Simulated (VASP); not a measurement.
A convergence study with VASP on GaP (zinc blende): a few settings are varied, all else stays as given below, so the limit is that of these other settings.

```xyz
2
Lattice="0.0000 2.7250 2.7250 2.7250 0.0000 2.7250 2.7250 2.7250 0.0000" Properties=species:S:1:pos:R:3 pbc="T T T"
Ga     0.0000     0.0000     0.0000
P      1.3625     1.3625     1.3625
```

Calculation: HSE06 screened hybrid, VASP's PBE PAW potentials (set 64) (plane waves; VASP). The last row used: 520 eV cut-off, 4×4×4 Γ-centred mesh, Gaussian smearing of 0.050 eV, potentials Ga_d P.

Gaps are read on the run's mesh, which can miss a band edge.

```tsv
setting	E (eV/atom)	pressure (GPa)	gap on the mesh (eV)	electronic steps
ENCUT = 300, PRECFOCK = Fast	?	0.84	2.328	20
ENCUT = 400, PRECFOCK = Fast	?	?	2.326	20
ENCUT = 520, PRECFOCK = Fast	-5.3493	0.97	2.326	20
ENCUT = 300, PRECFOCK = Normal	-5.3470	0.84	2.328	20
ENCUT = 400, PRECFOCK = Normal	-5.3476	0.72	2.326	20
ENCUT = 520, PRECFOCK = Normal	-5.3490	0.95	2.326	20
ENCUT = 300, PRECFOCK = Accurate	-5.3470	0.84	2.328	20
ENCUT = 400, PRECFOCK = Accurate	-5.3476	0.72	2.326	20
ENCUT = 520, PRECFOCK = Accurate	-5.3490	0.95	2.326	20
```

Task: Some entries are withheld; supply them.

Result: 
- ENCUT = 300, PRECFOCK = Fast, E (eV/atom): -5.3469
- ENCUT = 400, PRECFOCK = Fast, E (eV/atom): -5.3478
- ENCUT = 400, PRECFOCK = Fast, pressure (GPa): 0.73

Left out are rungs that failed or repeat a setting and relaxations that didn't move; long series are thinned to 24 rows.

The compound is GaP in the zinc blende structure. The cell was not relaxed at this level.
